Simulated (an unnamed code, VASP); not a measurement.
# RuSe2: VASP beside the unnamed code

Aim: how closely do two programs agree when they are given the same cell, functional and k mesh? Of the first pair: The structure shown is the start of the unnamed-code relaxation below; VASP solves that cell, so the two are compared at the walk's first step.

Method: plane waves, with VASP 6.6.1 beside it; LDA, in the unnamed code.

## 1. The starting structure

The cell holds 3 atoms: 1 Ru and 2 Se. Its edges and angles: a = 3.654 Å, b = 3.654 Å, c = 29.947 Å, α = 90.0°, β = 90.0°, γ = 120.0°. Vacuum lies along c. The height across the vacuum is the one that the program set for its solve, not the one typed.

## 2. The unnamed code: relaxation, LDA

The unnamed code runs on its default PAW (the set named soft_2) files.

The two programs are compared at the cell with which this relaxation starts, whose forces are those of its first step.

input.yaml

```yaml
crystal:
  lattice:
    - [3.654, 0.0, 0.0]
    - [-1.827, 3.1644568254, 0.0]
    - [0.0, 0.0, 19.0734527815]
  atoms:
    - { symbol: Ru, position: [0.0, 0.0, 0.5] }
    - { symbol: Se, position: [0.3333333333, 0.6666666667, 0.5805688623] }
    - { symbol: Se, position: [0.6666666667, 0.3333333333, 0.4194311377] }
  periodic: [true, true, false]
kpoints:
  mp_grid: { grid: [6, 6, 1] }
hamiltonian:
  xc: lda
scf:
  occupations: { method: fermi_dirac, width: 0.02 }
relax:
  f_tol: 0.01
  max_steps: 80
  cell: {}
output:
  write_density: true
  write_potential: true
  elf: true
  volumetric_format: npy
```

Launch:

```sh
dft run input.yaml --threads 4 --pin off --max-ram 14745MiB --backend cpu --events-out ev --progress --plain --runs-dir out
```

Numbers of over 12 decimals in the logs are rounded to 6 here.

The log of the run:

```text
Warning: crystal.periodic: the lattice vector that does not repeat stood 0.000° off the slab's normal, 19.073 Å along it as the deck builds it. The run solves the slab on a vector along the normal, 29.947 Å long, with every atom where it was (on the deck's vector they left 16.00 Å outside them, and the widest stretch free of ions among them is 1.54 Å). A fractional position that the run reports is one of the run's ce [...]
crystal.periodic: the lattice vector that does not repeat stood 0.000° off the slab's normal, 19.073 Å along it as the deck builds it. The run solves the slab on a vector along the normal, 29.947 Å long, with every atom where it was (on the deck's vector they left 16.00 Å outside them, and the widest stretch free of ions among them is 1.54 Å). A fractional position that the run reports is one of the run's cell, which [...]
Engine: dft, aarch64-unknown-linux-gnu
Pseudopotentials: kind: paw
Pseudopotential: Ru, paw, valence charge 16, recommended cutoff 420 eV (normal), Ru.paw
Pseudopotential: Se, paw, valence charge 16, recommended cutoff 420 eV (normal), Se.paw
Functional definition: SPW92
  exchange = slater_x
  correlation = pw_c
Crystal: 3 atoms, lattice volume = 346.274 Å³
Basis set: ecut = 420 eV, 6665 PW (Γ)
Bands: 29, of which v1, the nominal top of the filled ones, is band 24 counted from 1 (23 counted from 0)
Symmetry: 12 space group operations
Space group: P-3m1 (ITA 164), of the structure as read, at distance tolerance 7.0e-5 Å
k-points: 7 of 36
Non-local potential: Ru, projectors of the file, l = 0: 3, l = 1: 2, l = 2: 2, l = 3: 1
Non-local potential: Se, projectors of the file, l = 0: 2, l = 1: 2, l = 2: 3, l = 3: 1
PAW form: soft (Blöchl's): semilocal exchange-correlation on the pseudo side does not see the compensation charge
PAW frozen core: Ru, regenerated for the run's functional, and the local potential with it (the file was generated under x = pbe(κ = 0.804, μ = 0.219515), c = pbe(β = 0.066725))
PAW frozen core: Se, regenerated for the run's functional, and the local potential with it (the file was generated under x = pbe(κ = 0.804, μ = 0.219515), c = pbe(β = 0.066725))
PAW one-centre angular grid: Ru, 590 points (default); XC on 64 Gauss nodes
PAW one-centre angular grid: Se, 590 points (default); XC on 64 Gauss nodes
Initial density: superposition of atomic densities (neutral atoms: chi_scale 0, normalization atom), corrected by the library's trained network
Initial wavefunctions: pseudopotential atomic-orbital guess
Functional: x = slater, c = lda
SCF iter   1: F=—  HF=-16524.171500 eV  |F-HF|=—  |Δ(HF+E_count)|=         —  Δρ=4.53e-3  dr2=1.01e-1  ethr=1.77e-3  ⟨swp⟩=12.9  Hψ=1217  notcnv=0
preconditioner: auto → LDOS  [insulator: Δε(μ)=0.051 eV  Ē_g=7.692 eV  σ=0.020 eV  W_gap=0.52  n_scr=18 (ndim 8)  ℏωp=8.9 eV  f_vac=0.776  D(μ)=9.50/eV (n_scr^D=74)  ε∞_Penn≈2.3  β→1.0]
[...]
SCF iter   5: F=—  HF=-16524.830008 eV  |F-HF|=—  |Δ(HF+E_count)|=   9.82e-5  Δρ=8.07e-6  dr2=3.20e-7  ethr=1.83e-8  ⟨swp⟩=2.1  Hψ=284  notcnv=0
SCF iter   6: F=—  HF=-16524.830009 eV  |F-HF|=—  |Δ(HF+E_count)|=   1.24e-6  Δρ=3.19e-6  dr2=3.43e-8  ethr=6.67e-10  ⟨swp⟩=3.0  Hψ=350  notcnv=0
SCF iter   7: F=-16524.830009 eV  HF=-16524.830009 eV  |F-HF|=2.16e-9  |Δ(HF+E_count)|=   8.58e-8  Δρ=6.67e-7  dr2=1.68e-9  ethr=2.66e-11  ⟨swp⟩=13.3  Hψ=1636  notcnv=0
SCF 5 converged in 7 iterations: F = -16524.830009 eV  dr2 = 1.68e-9
relax step   5: F+E_penalty+E_count = -16524.83000901 eV  Δ(F+E_penalty+E_count) = -1.906e-4 eV  max|allowed force component| = 8.647e-4 eV/Å  Δτ_max = 0.0051 Å  P = -0.004 N/m  Ω = 315.487 Å³  energy of the carried Pulay correction = +9.883e-4 eV  fix = [c, alpha, beta]  reactions: c -0.000 N/m  (7 SCF iters, dr2 threshold 1.28e-8 eV, accepted)
Initial wavefunctions: pseudopotential atomic-orbital guess (no wavefunctions were taken with the density)
iter 1 solved again at ethr=3.78e-7 eV; its pass at ethr=3.10e-3 eV (dr2=1.81e-4 eV) is discarded
SCF iter   1: F=—  HF=-16524.828922 eV  |F-HF|=—  |Δ(HF+E_count)|=         —  Δρ=3.78e-5  dr2=5.76e-7  ethr=3.78e-7  ⟨swp⟩=6.4  Hψ=2113  notcnv=0
preconditioner: auto → LDOS  [metal: Δε(μ)=0.007 eV  Ē_g=8.558 eV  σ=0.020 eV  W_gap=0.08  n_scr=18 (ndim 8)  ℏωp=9.3 eV  f_vac=0.783  D(μ)=11.05/eV (n_scr^D=100)  β→1.0]
SCF iter   2: F=—  HF=-16524.829014 eV  |F-HF|=—  |Δ(HF+E_count)|=   9.16e-5  Δρ=1.36e-5  dr2=1.17e-6  ethr=1.20e-9  ⟨swp⟩=4.0  Hψ=546  notcnv=0
SCF iter   3: F=—  HF=-16524.829013 eV  |F-HF|=—  |Δ(HF+E_count)|=   9.34e-7  Δρ=3.97e-6  dr2=3.70e-8  ethr=1.20e-9  ⟨swp⟩=3.0  Hψ=439  notcnv=0
SCF iter   4: F=—  HF=-16524.829013 eV  |F-HF|=—  |Δ(HF+E_count)|=   1.40e-7  Δρ=2.46e-6  dr2=3.46e-8  ethr=7.71e-11  ⟨swp⟩=3.1  Hψ=448  notcnv=0
SCF iter   5: F=—  HF=-16524.829013 eV  |F-HF|=—  |Δ(HF+E_count)|=   1.68e-8  Δρ=1.39e-6  dr2=1.39e-8  ethr=7.21e-11  ⟨swp⟩=2.0  Hψ=255  notcnv=0
SCF iter   6: F=—  HF=-16524.829013 eV  |F-HF|=—  |Δ(HF+E_count)|=   1.11e-8  Δρ=7.14e-7  dr2=2.46e-9  ethr=2.90e-11  ⟨swp⟩=2.0  Hψ=269  notcnv=0
SCF iter   7: F=—  HF=-16524.829013 eV  |F-HF|=—  |Δ(HF+E_count)|=  1.46e-10  Δρ=1.30e-7  dr2=1.02e-10  ethr=5.13e-12  ⟨swp⟩=2.0  Hψ=291  notcnv=0
SCF iter   8: F=-16524.829013 eV  HF=-16524.829013 eV  |F-HF|=1.78e-10  |Δ(HF+E_count)|=  1.56e-10  Δρ=3.82e-8  dr2=7.81e-12  ethr=1.00e-12  ⟨swp⟩=11.1  Hψ=1536  notcnv=0
SCF 6 converged in 8 iterations: F = -16524.829013 eV  dr2 = 7.81e-12
relax step   6: F+E_penalty+E_count = -16524.82901299 eV  Δ(F+E_penalty+E_count) = +9.960e-4 eV  max|allowed force component| = 1.134e-3 eV/Å  Δτ_max = 0.0000 Å  P = -0.003 N/m  Ω = 315.487 Å³  fix = [c, alpha, beta]  reactions: c -0.000 N/m  stress off target by 3.45e-3 N/m on what of the cell is left free  SCF on the basis re-selected at this cell (its energy is not comparable with the rows above)  (8 SCF iters)
basis re-selected at this cell: Δ(F+E_penalty+E_count) = +9.960e-4 eV, ΔP = +0.001 N/m vs the last step (what re-selecting the basis moved, of the pressure what is left beyond the Pulay correction that the steps carried, after the strain that the cell walked since its last selection, with what the two solves' SCF thresholds leave and, on support functions, any second-order correction that the steps lacked; it is no measure of the basis error at this ecutwfc). The dense FFT grid was sized anew with the basis: this SCF ran on 24×24×216 points, the steps before it on 25×25×216, so part of this shift can come from that change (see relax.cell in the input reference). [rest of the remark cut]
WARN: The output density's exchange-correlation potential varies sharply where the density is thin. Do not read a vacuum level from v_tot or v_xc, or from such a field of the output density. On a cell that repeats whose density bears no net charge and no dipole along the vacuum's axis use v_es (v_loc + v_h of the components); under efield.dipole_correction with no amplitude use v_es + v_field, which holds any externa [...]
SCF converged after 8 iterations
Free energy (F): -16524.829013 eV
Harris-Foulkes:  -16524.829013 eV  (|F-HF|=1.78e-10)
Internal energy: -16524.815725 eV  (E = F + TS)
E sigma→0 (E₀):  -16524.822369 eV
Entropy (-TS):   -0.013288 eV (-4.429 meV/atom)
Fermi energy:    -5.174582 eV
--- Per-component energies (eV) ---
  E_band       = -1713.370796
  E_kinetic    = 754.632058
  E_local      = -126250.314150  (includes V_loc(G=0)·N_el)
  E_nonlocal   = -825.540397
  E_hartree    = 62422.165229
  E_xc         = -396.137778
  E_vxc        = -435.150909  (∫ρ·V_xc dr)
  E_paw        = -6997.489264  (= ΣΔE_a)
  E_vpaw       = 198.674090  (= ΣTr[D̂ρ^β])
  E_aug_tail   = -0.001455  (compensation charges beyond the density's cutoff)
  E_ewald      = 54762.863622
  E_core_change = 5.006409  (= ΣΔE_core)
  E_smearing   = -0.013288  (= −TS)
  E_closure    = -0.000000  (closes the sum)
  Σ components = -16524.829013   (vs F -16524.829013, Δ=0.00e0)
--- Forces (eV/Å), atoms counted from 1 ---
  atom   1  Ru    -0.00000000     0.00000000     0.00000000
  atom   2  Se     0.00000000     0.00000000     0.00113413
  atom   3  Se    -0.00000000    -0.00000000    -0.00113413
  max |Σ_I F_I| component: 2.17e-19 eV/Å
--- 2D stress c σ (N/m, compression-positive) ---
       -0.003455      -0.000000      -0.000000
       -0.000000      -0.003455      -0.000000
       -0.000000      -0.000000      -0.000000
  P = ½ c Tr σ = -0.0035 N/m
--- Band table (eV; the first three rows and the last of 7) ---
  k-point 0: bands = [... 20 lower, -6.9975, -6.7923, -5.8365, -5.1738, -5.1738, -1.8035, -1.8035, -0.7746, ... 1 higher]
  k-point 1: bands = [... 20 lower, -7.4016, -6.4400, -6.2411, -5.0004, -4.8956, -3.2172, -2.1733, -0.1553, ... 1 higher]
  k-point 2: bands = [... 20 lower, -7.4257, -7.0051, -6.6977, -5.2893, -5.1176, -2.8761, -2.2369, 0.2968, ... 1 higher]
  k-point 6: bands = [... 20 lower, -8.5424, -8.2510, -6.3324, -5.2347, -5.2347, -3.0353, -3.0353, 1.5219, ... 1 higher]
  the weakly bound empty levels are not read free of the cell's end (no_gap_told)
--- Relaxed structure (5 steps of the walk, 5 accepted, 1 SCFs on fresh bases) ---
  F+E_penalty+E_count = -16524.82901299 eV   max|allowed force component| = 1.134e-3 eV/Å   (the final SCF, on the basis selected at the relaxed cell)
  cell:  # Å, volume = 315.4871 Å³
    - [3.487783, 0, 0]
    - [-1.743892, 3.020509, 0]
    - [0, 0, 29.946906]
  atoms:
    - { symbol: Ru, position: [0, 0, 0.318454] }
    - { symbol: Se, position: [0.333333, 0.666667, 0.365197] }
    - { symbol: Se, position: [0.666667, 0.333333, 0.271712] }
```

It took 8.6 s on 4 threads of Arm Neoverse V1, shared host; peak memory 0.61 GiB.

The column dr2 measures how far the density is from self-consistency, as an energy; F and HF (Harris–Foulkes) agree once it is small.

## 3. VASP: single point, LDA, start cell, pair 1

The same cell, functional (in two slightly different forms), mesh and smearing now go to VASP, with its own data sets.

Lines of VASP's logs that name or quote its potential files are left out.

INCAR

```
SYSTEM = RuSe2
PREC = Accurate
ENCUT = 400
EDIFF = 1E-06
NELM = 120
ISMEAR = -1
SIGMA = 0.02
LREAL = .FALSE.
ALGO = Normal
GGA = CA
NBANDS = 19
LASPH = .TRUE.
LORBIT = 11
LWAVE = .FALSE.
LCHARG = .FALSE.
ISIF = 2
LDIPOL = .TRUE.
IDIPOL = 3
DIPOL = 0.5 0.5 0.318
LVHAR = .TRUE.
GGA_COMPAT = .FALSE.
NELMDL = -8
```

POSCAR

```
RuSe2
1.0
    3.6540000000      0.0000000000      0.0000000000
   -1.8270000000      3.1644570000      0.0000000000
    0.0000000000      0.0000000000     29.9469060000
Ru Se
1 2
Direct
    0.0000000000      0.0000000000      0.3184544674
    0.3333333333      0.6666666667      0.3697695181
    0.6666666667      0.3333333333      0.2671394501
```

KPOINTS

```
Automatic mesh
0
Gamma
6 6 1
0 0 0
```

Potentials, in the order of the species: Ru_pv and Se (LDA family, release 64).

Launch:

```sh
mpirun -np 1 vasp_std
```

The log of the run:

```text
[banner, memory and clock lines left out]
running    1 mpi-ranks, on    1 nodes
 distrk:  each k-point on    1 cores,    1 groups
 distr:  one band on    1 cores,    1 groups

 POSCAR found type information on POSCAR RuSe
 POSCAR found :  2 types and       3 ions
 LDA part: xc-table for (Slater(with rela. corr.)+CA(PZ))
 , standard interpolation
 POSCAR, INCAR and KPOINTS ok, starting setup
 FFT: planning ... GRIDC
 FFT: planning ... GRID_SOFT
 FFT: planning ... GRID
 WAVECAR not read
 entering main loop
       N       E                     dE             d eps       ncg     rms          rms(c)
DAV:   1     0.111275672231E+03    0.11128E+03   -0.10664E+04   378   0.810E+02
DAV:   2    -0.988988860213E+01   -0.12117E+03   -0.11943E+03   384   0.174E+02
DAV:   3    -0.190254233917E+02   -0.91355E+01   -0.90482E+01   358   0.452E+01
DAV:   4    -0.191620368983E+02   -0.13661E+00   -0.13647E+00   325   0.618E+00
DAV:   5    -0.191674365579E+02   -0.53997E-02   -0.53992E-02   406   0.105E+00
DAV:   6    -0.191674696336E+02   -0.33076E-04   -0.33075E-04   342   0.920E-02
DAV:   7    -0.191674704296E+02   -0.79595E-06   -0.79638E-06   412   0.117E-02
DAV:   8    -0.191674704386E+02   -0.90486E-08   -0.85203E-08   233   0.147E-03    0.109E+01
DAV:   9    -0.201460995211E+02   -0.97863E+00   -0.24474E+01   281   0.250E+01    0.102E+01
DAV:  10    -0.185451510372E+02    0.16009E+01   -0.13493E+01   284   0.233E+01    0.444E+00
DAV:  11    -0.183915888914E+02    0.15356E+00   -0.92409E-01   296   0.593E+00    0.891E-01
DAV:  12    -0.183827592286E+02    0.88297E-02   -0.45513E-02   299   0.120E+00    0.286E-01
DAV:  13    -0.183814506262E+02    0.13086E-02   -0.45093E-03   312   0.412E-01    0.152E-01
DAV:  14    -0.183811441113E+02    0.30651E-03   -0.18396E-03   293   0.248E-01    0.728E-02
[...]
DAV:  19    -0.183821233471E+02   -0.11580E-03   -0.76509E-06   282   0.752E-03    0.252E-03
DAV:  20    -0.183821918656E+02   -0.68519E-04   -0.27466E-06   260   0.500E-03    0.216E-03
DAV:  21    -0.183822289108E+02   -0.37045E-04   -0.15757E-06   238   0.358E-03    0.750E-04
DAV:  22    -0.183822395681E+02   -0.10657E-04   -0.45704E-07   250   0.183E-03    0.763E-04
DAV:  23    -0.183822467980E+02   -0.72300E-05   -0.23798E-07   209   0.145E-03    0.451E-04
DAV:  24    -0.183822498545E+02   -0.30565E-05   -0.72425E-08   193   0.919E-04    0.148E-04
DAV:  25    -0.183822514230E+02   -0.15685E-05   -0.32942E-08   163   0.515E-04    0.263E-04
DAV:  26    -0.183822518402E+02   -0.41720E-06   -0.90942E-09   175   0.440E-04
   1 F= -.18382252E+02 E0= -.18374706E+02  d E =-.150915E-01
```

[end of part 1 of 2]

[Lines on the potential files, build, host, timing and source positions are cut from VASP's logs without a mark.]

[Logs are printed without paths, hosts, clocks, repeated set-up lines and the standing remarks that a program may print on its own settings, such as how far it seeks lower states.]

[Hosts, paths, dates, database ids (printed as entryN), source tags and the programs' standing remarks are cut or masked in the printed files.]

[VASP runs that did not converge can be left out without a line of their own.]
